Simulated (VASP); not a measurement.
Method: vdW-DF-cx, VASP's PBE PAW potentials (set 64) (plane waves; VASP).

VASP input:

INCAR:
```
SYSTEM  =  TaC
PREC  =  Accurate; ENCUT  =  520; LREAL  =  .FALSE.
LASPH  =  .TRUE.
EDIFF  =  1E-6; NELM  =  100; ALGO  =  Normal
LMAXMIX  =  6
ISMEAR  =  1; SIGMA  =  0.1
GGA  =  CX; LUSE_VDW  =  .TRUE.; AGGAC  =  0.0
IBRION  =  2; NSW  =  60; ISIF  =  3
EDIFFG  =  -0.01
LWAVE  =  .FALSE.; LCHARG  =  .FALSE.
```

**KPOINTS**
```
Automatic mesh
0
gamma
 13 13 13
```

POSCAR:
```
TaC
1
    0.0000000000     2.2300000000     2.2300000000
    2.2300000000     0.0000000000     2.2300000000
    2.2300000000     2.2300000000     0.0000000000
Ta C
1 1
Direct
  0.0000000000   0.0000000000   0.0000000000
  0.5000000000   0.5000000000   0.5000000000
```

POTCAR, in this order: Ta_pv C (PBE.64 set). Program: vasp_std.

Output of the run:

File OSZICAR:
```
       N       E                     dE             d eps       ncg     rms          rms(c)
DAV:   1     0.818909214668E+02    0.81891E+02   -0.83048E+03  1848   0.133E+03
DAV:   2    -0.193441414050E+02   -0.10124E+03   -0.97123E+02  2098   0.322E+02
DAV:   3    -0.224142562055E+02   -0.30701E+01   -0.30027E+01  2352   0.504E+01
DAV:   4    -0.224582667054E+02   -0.44010E-01   -0.43646E-01  2145   0.564E+00
DAV:   5    -0.224591167567E+02   -0.85005E-03   -0.84270E-03  2363   0.566E-01    0.250E+01
DAV:   6    -0.192448462890E+02    0.32143E+01   -0.15016E+01  2032   0.309E+01    0.965E+00
DAV:   7    -0.191892574409E+02    0.55589E-01   -0.30622E-01  2040   0.504E+00    0.577E+00
DAV:   8    -0.191645868442E+02    0.24671E-01   -0.65619E-02  1988   0.240E+00    0.373E-01
DAV:   9    -0.191634662165E+02    0.11206E-02   -0.10245E-02  2086   0.654E-01    0.183E-01
DAV:  10    -0.191632291311E+02    0.23709E-03   -0.16239E-03  2085   0.374E-01    0.282E-02
DAV:  11    -0.191632209412E+02    0.81899E-05   -0.48687E-05  2174   0.789E-02    0.187E-02
DAV:  12    -0.191632187656E+02    0.21756E-05   -0.96678E-06  2121   0.321E-02    0.739E-03
DAV:  13    -0.191632185904E+02    0.17519E-06   -0.31150E-07  1008   0.726E-03
   1 F= -.19163219E+02 E0= -.19163065E+02  d E =-.191632E+02
       N       E                     dE             d eps       ncg     rms          rms(c)
DAV:   1    -0.191693563028E+02   -0.61375E-02   -0.25522E-01  1866   0.724E+00    0.987E-01
DAV:   2    -0.191635716626E+02    0.57846E-02   -0.87289E-03  1884   0.123E+00    0.363E-01
DAV:   3    -0.191621065591E+02    0.14651E-02   -0.29834E-03  1980   0.629E-01    0.529E-02
DAV:   4    -0.191620523095E+02    0.54250E-04   -0.19177E-04  2229   0.168E-01    0.484E-02
DAV:   5    -0.191620605415E+02   -0.82320E-05   -0.15669E-05  2181   0.392E-02    0.507E-03
DAV:   6    -0.191620606812E+02   -0.13969E-06   -0.53494E-07  1047   0.870E-03
   2 F= -.19162061E+02 E0= -.19161907E+02  d E =0.115791E-02
       N       E                     dE             d eps       ncg     rms          rms(c)
DAV:   1    -0.191670907815E+02   -0.50302E-02   -0.12671E-01  1866   0.513E+00    0.692E-01
DAV:   2    -0.191642241287E+02    0.28667E-02   -0.43731E-03  1881   0.864E-01    0.254E-01
DAV:   3    -0.191635034336E+02    0.72070E-03   -0.14493E-03  1974   0.432E-01    0.380E-02
DAV:   4    -0.191634705478E+02    0.32886E-04   -0.10199E-04  2218   0.123E-01    0.334E-02
DAV:   5    -0.191634711072E+02   -0.55934E-06   -0.78189E-06  2160   0.278E-02
   3 F= -.19163471E+02 E0= -.19163317E+02  d E =-.252517E-03
```

OUTCAR:
```
------------------------ aborting loop because EDIFF is reached ----------------------------------------
  FORCE on cell =-STRESS in cart. coord.  units (eV):
  Direction    XX          YY          ZZ          XY          YZ          ZX
  --------------------------------------------------------------------------------------
  Total        0.0050949      0.0050949      0.0050949      0.0000000      0.0000000      0.0000000
  in kB        0.3692549      0.3692549      0.3692549      0.0000000      0.0000000      0.0000000
  external PRESSURE =       0.3692549 kB  Pullay stress =       0.0000000 kB
  volume of cell :       22.11
      direct lattice vectors                 reciprocal lattice vectors
     0.000000000  2.227563780  2.227563780    -0.224460464  0.224460464  0.224460464
     2.227563780  0.000000000  2.227563780     0.224460464 -0.224460464  0.224460464
     2.227563780  2.227563780  0.000000000     0.224460464  0.224460464 -0.224460464
  FREE ENERGIE OF THE ION-ELECTRON SYSTEM (eV)
  ---------------------------------------------------
  free  energy   TOTEN  =       -19.1634711072 eV

  energy  without entropy=      -19.1630089558  energy(sigma->0) =      -19.16331706

 reached required accuracy - stopping structural energy minimisation
```
(Selected blocks of OUTCAR.)

**CONTCAR**
```
TaC
   1.00000000000000
     0.0000000000000000    2.2275637800686083    2.2275637800686083
     2.2275637800686083    0.0000000000000000    2.2275637800686083
     2.2275637800686083    2.2275637800686083    0.0000000000000000
  Ta              C
     1     1
Direct
     0.0000000000000000    0.0000000000000000    0.0000000000000000
     0.5000000000000000    0.5000000000000000    0.5000000000000000
```

The compound is TaC in the rock salt structure. This run relaxes it. Symmetry was kept, so distortions that lower it aren't found. The electron count is odd and the run is not spin-polarised, which forces a metal.
